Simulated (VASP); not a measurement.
# CoAu4 in VASP: single point with r2SCAN

Aim: the single point of CoAu4 with r2SCAN.

Everything below comes from runs of VASP 6.6.1. Logs are shortened: lines on timing, memory, paths and dates and some standing lists are left out, and cuts for length are marked.

## (1) The cell of the first run

The cell holds a slab with vacuum, 10 atoms: a = 4.080 Å, b = 4.080 Å, c = 25.070 Å, α = 90.00°, β = 90.00°, γ = 90.00°.

## (2) Single point, r2SCAN, collinear spin, antiferromagnetic start

Contents of POSCAR:

```
CoAu4
1.0
    4.0800000000      0.0000000000      0.0000000000
    0.0000000000      4.0800000000      0.0000000000
    0.0000000000      0.0000000000     25.0700000000
Au Co
8 2
Direct
    0.0000000000      0.0000000000      0.3390506582
    0.5000000000      0.5000000000      0.3390506582
    0.0000000000      0.5000000000      0.4204228161
    0.5000000000      0.0000000000      0.4204228161
    0.0000000000      0.0000000000      0.5060235265
    0.5000000000      0.5000000000      0.5060235323
    0.0000000000      0.5000000000      0.5933004965
    0.5000000000      0.0000000000      0.5933004965
    0.0000000000      0.0000000000      0.6613039855
    0.5000000000      0.5000000000      0.6613039325
```

Contents of INCAR.step1:

```
SYSTEM = CoAu4
PREC = Accurate
ENCUT = 520
ISMEAR = -1
SIGMA = 0.05
LREAL = .False.
LASPH = .True.
NELM = 150
ISPIN = 2
MAGMOM = 0 0 0 0 0 0 0 0 3 -3
LMAXMIX = 4
LDIPOL = .True.
IDIPOL = 3
DIPOL = 0.5 0.5 0.504
NBANDS = 68
GGA = PE
ALGO = Normal
EDIFF = 1E-4
LWAVE = .True.
LCHARG = .False.
KPAR = 8
```

Contents of INCAR.step2:

```
SYSTEM = CoAu4
PREC = Accurate
ENCUT = 520
EDIFF = 1E-7
ISMEAR = -1
SIGMA = 0.05
LREAL = .False.
LASPH = .True.
NELM = 150
ALGO = Normal
ISIF = 2
LWAVE = .False.
LCHARG = .True.
ISPIN = 2
MAGMOM = 0 0 0 0 0 0 0 0 3 -3
LORBIT = 11
LMAXMIX = 4
LDIPOL = .True.
IDIPOL = 3
DIPOL = 0.5 0.5 0.504
METAGGA = R2SCAN
LMIXTAU = .True.
LVHAR = .True.
LVACPOTAV = .True.
NBANDS = 68
ISTART = 1
KPAR = 8
```

Contents of KPOINTS:

```
Automatic mesh
0
Gamma
  14 14 1
  0 0 0
```

Potentials or basis: VASP PAW PBE potentials, release 64 (Au, Co).

Command:

```
> cat potpaw_PBE.64/Au/POTCAR potpaw_PBE.64/Co/POTCAR > POTCAR
> cp INCAR.step1 INCAR
> mpirun -np 8 vasp_std > vasp.out
> cp INCAR.step2 INCAR
> mpirun -np 8 vasp_std > vasp.out
```

OUTCAR:

```text
SYSTEM = CoAu4
   PREC = Accurate
   ENCUT = 520
   EDIFF = 1E-7
   ISMEAR = -1
   LREAL = .False.
   LASPH = .True.
   NELM = 150
   ISIF = 2
   ISPIN = 2
   LORBIT = 11
   METAGGA = R2SCAN
   ISTART = 1

 ion  position               nearest neighbor table
   1  0.000  0.000  0.339-   3 2.88   4 2.88   3 2.88   4 2.88   2 2.88   2 2.88   2 2.88   2 2.88

   2  0.500  0.500  0.339-   3 2.88   4 2.88   4 2.88   3 2.88   1 2.88   1 2.88   1 2.88   1 2.88

   3  0.000  0.500  0.420-   1 2.88   2 2.88   1 2.88   2 2.88   4 2.88   4 2.88   4 2.88   4 2.88
                             5 2.96   5 2.96   6 2.96   6 2.96
   4  0.500  0.000  0.420-   1 2.88   2 2.88   2 2.88   1 2.88   3 2.88   3 2.88   3 2.88   3 2.88
                             5 2.96   5 2.96   6 2.96   6 2.96
   5  0.000  0.000  0.506-   6 2.88   6 2.88   6 2.88   6 2.88   4 2.96   4 2.96   3 2.96   3 2.96
                             7 2.99   8 2.99   8 2.99   7 2.99
   6  0.500  0.500  0.506-   5 2.88   5 2.88   5 2.88   5 2.88   4 2.96   3 2.96   3 2.96   4 2.96
                             7 2.99   8 2.99   7 2.99   8 2.99
   7  0.000  0.500  0.593-  10 2.66  10 2.66   9 2.66   9 2.66   8 2.88   8 2.88   8 2.88   8 2.88
                             6 2.99   6 2.99   5 2.99   5 2.99
   8  0.500  0.000  0.593-  10 2.66  10 2.66   9 2.66   9 2.66   7 2.88   7 2.88   7 2.88   7 2.88
                             6 2.99   6 2.99   5 2.99   5 2.99
   9  0.000  0.000  0.661-   7 2.66   8 2.66   7 2.66   8 2.66  10 2.88  10 2.88  10 2.88  10 2.88
[... 9 lines left out ...]
 A1 = (   4.0800000000,   0.0000000000,   0.0000000000)
 A2 = (   0.0000000000,   4.0800000000,   0.0000000000)
 A3 = (   0.0000000000,   0.0000000000,  25.0700000000)

Analysis of symmetry for initial positions (statically):
=====================================================================
 Subroutine PRICEL returns following result:

  LATTYP: Found a simple tetragonal cell.
 ALAT       =     2.8849956672
 C/A-ratio  =     8.6897877472
[... 12 lines left out ...]
 Subroutine GETGRP returns: Found  8 space group operations
 (whereof  8 operations were pure point group operations)
 out of a pool of 16 trial point group operations.

The static configuration has the point symmetry C_4v.

Analysis of symmetry for dynamics (positions and initial velocities):
=====================================================================
 Subroutine PRICEL returns following result:

  LATTYP: Found a simple tetragonal cell.
 ALAT       =     2.8849956672
 C/A-ratio  =     8.6897877472
[... 12 lines left out ...]
 Subroutine GETGRP returns: Found  8 space group operations
 (whereof  8 operations were pure point group operations)
 out of a pool of 16 trial point group operations.

The dynamic configuration has the point symmetry C_4v.

Analysis of structural, dynamic, and magnetic symmetry:
=====================================================================
 Subroutine PRICEL returns following result:

  LATTYP: Found a simple tetragonal cell.
 ALAT       =     2.8849956672
 C/A-ratio  =     8.6897877472
[... 12 lines left out ...]
 Subroutine GETGRP returns: Found  8 space group operations
 (whereof  8 operations were pure point group operations)
 out of a pool of 16 trial point group operations.

The overall configuration has the point symmetry C_4v.

 Subroutine INISYM returns: Found  8 space group operations
 (whereof  8 operations are pure point group operations),
 and found     2 'primitive' translations

----------------------------------------------------------------------------------------

                                     Primitive cell

  volume of cell :     208.6626

  direct lattice vectors                    reciprocal lattice vectors
     2.040000000 -2.040000000  0.000000000     0.245098039 -0.245098039  0.000000000
     2.040000000  2.040000000  0.000000000     0.245098039  0.245098039  0.000000000
     0.000000000  0.000000000 25.070000000     0.000000000  0.000000000  0.039888313

  length of vectors
     2.884995667  2.884995667 25.070000000     0.346620971  0.346620971  0.039888313

  position of ions in fractional coordinates (direct lattice)
     0.000000000  0.000000000  0.339050658
     0.500000000  0.500000000  0.420422816
     0.000000000  0.000000000  0.506023527
     0.500000000  0.500000000  0.593300496
     0.000000000  0.000000000  0.661303985

  ion indices of the primitive-cell ions
   primitive index   ion index
                 1           1
                 2           3
                 3           5
                 4           7
                 5           9

----------------------------------------------------------------------------------------

 KPOINTS: Automatic mesh

Automatic generation of k-mesh.
 Grid dimensions read from file:
 generate k-points for:   14   14    1

[... 21 lines left out ...]
  0.071429  0.000000  0.000000      4.000000
  0.142857  0.000000  0.000000      4.000000
  0.214286  0.000000  0.000000      4.000000
  0.285714  0.000000  0.000000      4.000000
  0.357143  0.000000  0.000000      4.000000
[... 16 lines left out ...]
  0.285714  0.214286  0.000000      8.000000
  0.357143  0.214286  0.000000      8.000000
 [... further k-points ...]
   k-points           NKPTS =     36   k-points in BZ     NKDIM =     36   number of bands    NBANDS=     68
   number of dos      NEDOS =    301   number of ions     NIONS =     10
   total plane-waves  NPLWV = 172800
   dimension x,y,z NGX =    30 NGY =   30 NGZ =  192
   dimension x,y,z NGXF=    60 NGYF=   60 NGZF=  384
   ions per type =               8   2
   NGX,Y,Z   is equivalent  to a cutoff of  12.22, 12.22, 12.73 a.u.
   NGXF,Y,Z  is equivalent  to a cutoff of  24.45, 24.45, 25.46 a.u.
 SYSTEM =  CoAu4
   PREC   = accura    normal or accurate (medium, high low for compatibility)
   ISTART =      1    job   : 0-new  1-cont  2-samecut
   ICHARG =      0    charge: 1-file 2-atom 10-const
   ISPIN  =      2    spin polarized calculation?
   LNONCOLLINEAR =      F non collinear calculations
   LSORBIT =      F    spin-orbit coupling
   LASPH  =      T    aspherical Exc in radial PAW
   ENCUT  =  520.0 eV  38.22 Ry    6.18 a.u.   7.59  7.59 46.61*2*pi/ulx,y,z
   NELM   =    150;   NELMIN=  2; NELMDL=  0     # of ELM steps
   EDIFF  = 0.1E-06   stopping-criterion for ELM
   LREAL  =      F    real-space projection
   EDIFFG = 0.1E-05   stopping-criterion for IOM
   NSW    =      0    number of steps for IOM
   IBRION =     -1    ionic relax: 0-MD 1-quasi-New 2-CG
   NFREE  =      0    steps in history (QN), initial steepest desc. (CG)
   ISIF   =      2    stress and relaxation
   ISYM   =      2    0-nonsym 1-usesym 2-fastsym
   POTIM  = 0.5000    time-step for ionic-motion
   TEBEG  =    0.0;   TEEND  =   0.0 temperature during run
   PSTRESS=    0.0 pullay stress
   NELECT =     106.0000    total number of electrons
   NUPDOWN=      -1.0000    fix difference up-down
   EMIN   =  10.00;   EMAX   =-10.00  energy-range for DOS
   EFERMI =   0.00;   METHOD = LEGACY
   ISMEAR =    -1;   SIGMA  =   0.05  broadening in eV -4-tet -1-fermi 0-gaus
   EFERMI_NEDOS =   21; number of points for ismear=-14 and -15
   IALGO  =     38    algorithm
   IMIX   =      4    mixing-type and parameters
     AMIX     =   0.40;   BMIX     =  1.00
     AMIX_MAG =   1.60;   BMIX_MAG =  1.00
  volume/ion in A,a.u.               =      41.73       281.62
  Fermi-wavevector in a.u.,A,eV,Ry     =   1.036777  1.959224 14.624983  1.074906
  Thomas-Fermi vector in A             =   2.171183
   LORBIT       =     11    0 simple, 1 ext, 2 COOP (PROOUT), +10 PAW based schemes
   METAGGA = R2SCAN    functional components
   LHFCALC =     F    Hartree Fock is set to
   AEXX    =    0.0000 exact exchange contribution
   IVDW    =     0    specifies the selected vdW correction
   LEPSILON=     F    determine dielectric tensor
   LRPA    =     F    only Hartree local field effects (RPA)
 spin polarized calculation
  energy-cutoff  :      520.00
  volume of cell :      417.33
 maximum number of plane-waves:     11285
   NGX = 15   NGY = 15   NGZ = 93

 number of electron     105.9999987 magnetization       0.0000000

 dipolmoment           0.000000      0.000000     -0.073745 electrons x Angstroem

 Free energy of the ion-electron system (eV)
  ---------------------------------------------------
  ext. energy  EPLUGINS =         0.00000000
  ---------------------------------------------------
  free energy    TOTEN  =      -427.06385553 eV

  energy without entropy =     -427.03268524  energy(sigma->0) =     -427.04827039

 E-fermi :   0.7096     XC(G=0):  -5.9960

 val. band max:        0.7025201322   @ k =   0.2857   0.2143   0.0000
 cond. band min:       0.7480756049   @ k =   0.4286   0.4286   0.0000
 fundamental gap:      0.0455554727
 Fermi energy:         0.7096037537

 spin component 1

 k-point     1 :       0.0000    0.0000    0.0000
  band No.  band energies     occupation
      1      -8.6061      1.00000
      2      -7.6310      1.00000
      3      -6.3748      1.00000
      4      -6.1807      1.00000
      5      -5.9183      1.00000
      6      -5.9120      1.00000
[... 1621 lines left out ...]
     64       5.4227      0.00000
     65       5.7250      0.00000

 [... further k-points ...]

 spin component 2

 k-point     1 :       0.0000    0.0000    0.0000
  band No.  band energies     occupation
      1      -8.6061      1.00000
      2      -7.6310      1.00000
      3      -6.3748      1.00000
      4      -6.1807      1.00000
      5      -5.9183      1.00000
      6      -5.9120      1.00000
[... 1621 lines left out ...]
     64       5.4227      0.00000
     65       5.7250      0.00000

 [... further k-points ...]

 [bands above 65 left out]

------------------------ aborting loop because EDIFF is reached ----------------------------------------

  FORCE on cell =-STRESS in cart. coord.  units (eV):
  Direction    XX          YY          ZZ          XY          YZ          ZX
  --------------------------------------------------------------------------------------
  -------------------------------------------------------------------------------------
  Total       -4.3321869     -4.3321869     -0.8050555      0.0000000      0.0000000      0.0000000
  in kB      -16.6319476    -16.6319476     -3.0907348      0.0000000      0.0000000      0.0000000
  external PRESSURE =     -12.1182100 kB  Pullay stress =       0.0000000 kB

 VOLUME and BASIS-vectors are now :
 -----------------------------------------------------------------------------
  energy-cutoff  :      520.00
  volume of cell :      417.33
      direct lattice vectors                 reciprocal lattice vectors
     4.080000000  0.000000000  0.000000000     0.245098039  0.000000000  0.000000000
     0.000000000  4.080000000  0.000000000     0.000000000  0.245098039  0.000000000
     0.000000000  0.000000000 25.070000000     0.000000000  0.000000000  0.039888313

 POSITION                                       TOTAL-FORCE (eV/Angst)
 -----------------------------------------------------------------------------------
      0.00000      0.00000      8.50000         0.000000      0.000000     -0.116838
      2.04000      2.04000      8.50000        -0.000000     -0.000000     -0.116838
      0.00000      2.04000     10.54000        -0.000000      0.000000      0.286201
      2.04000      0.00000     10.54000         0.000000      0.000000      0.286201
      0.00000      0.00000     12.68601        -0.000000     -0.000000     -0.060217
      2.04000      2.04000     12.68601        -0.000000     -0.000000     -0.060217
      0.00000      2.04000     14.87404         0.000000     -0.000000     -0.124080
      2.04000      0.00000     14.87404        -0.000000      0.000000     -0.124080
      0.00000      0.00000     16.57889        -0.000000     -0.000000      0.014934
      2.04000      2.04000     16.57889        -0.000000     -0.000000      0.014934
 -----------------------------------------------------------------------------------
    total drift:                                0.000000     -0.000000      0.012265

  FREE ENERGIE OF THE ION-ELECTRON SYSTEM (eV)
  ---------------------------------------------------
  free  energy   TOTEN  =      -427.0638555348 eV

  energy  without entropy=     -427.0326852447  energy(sigma->0) =     -427.04827039

 vacuum level on the upper side and lower side of the slab         4.982         5.784

 total charge

# of ion       s       p       d       tot
------------------------------------------
    1        0.565   0.236   8.804   9.605
    2        0.565   0.236   8.804   9.605
    3        0.528   0.322   8.803   9.653
    4        0.528   0.322   8.803   9.653
    5        0.533   0.315   8.786   9.634
    6        0.533   0.315   8.786   9.634
    7        0.605   0.380   8.738   9.723
    8        0.605   0.380   8.738   9.723
    9        0.375   0.259   7.200   7.833
   10        0.375   0.259   7.200   7.833
--------------------------------------------------
tot          5.212   3.024  84.660  92.895

 magnetization (x)

# of ion       s       p       d       tot
------------------------------------------
    1        0.003   0.000  -0.001   0.003
    2       -0.003  -0.000   0.001  -0.003
    3        0.000   0.000   0.000   0.000
    4        0.000   0.000   0.000   0.000
    5       -0.001  -0.000  -0.002  -0.003
    6        0.001   0.000   0.002   0.003
    7        0.000   0.000   0.000   0.000
    8        0.000   0.000   0.000   0.000
    9        0.049   0.025   1.969   2.043
   10       -0.049  -0.025  -1.969  -2.043
--------------------------------------------------
tot         -0.000   0.000   0.000  -0.000
```

Wall time 33 min (8 MPI ranks of Intel Xeon Platinum 8488C (Sapphire Rapids), shared host); peak memory 1.7 GiB.

Results:

| Item | Value |
| --- | --- |
| Free energy | -427.0639 eV |
| Largest force | 0.286 eV/Å |
| Band gap on the k mesh | zero (filled and empty bands overlap) |
| Net moment | 0.00 μB per cell |
| Site moments | Au +0.00, -0.00 (each value once); Co +2.04, -2.04 μB |
| Valence electrons inside the program's atomic spheres | Au 9.61, 9.65, 9.63, 9.72 (each value once); Co 7.83 |

Forces on the atoms (eV/Å):
```
Au   0.000  0.000 -0.117
Au   0.000  0.000 -0.117
Au   0.000  0.000  0.286
Au   0.000  0.000  0.286
Au   0.000  0.000 -0.060
Au   0.000  0.000 -0.060
Au   0.000  0.000 -0.124
Au   0.000  0.000 -0.124
Co   0.000  0.000  0.015
Co   0.000  0.000  0.015
```

Caveat: the antiferromagnetic order is the one typed at the start, and another may lie lower; the PAW data sets were made with another functional, which shifts forces and pressure a little; spin-orbit coupling is left out, which moves the levels of the heavy elements.

The gap in the log of VASP goes by the Fermi energy; the results here count the filled bands.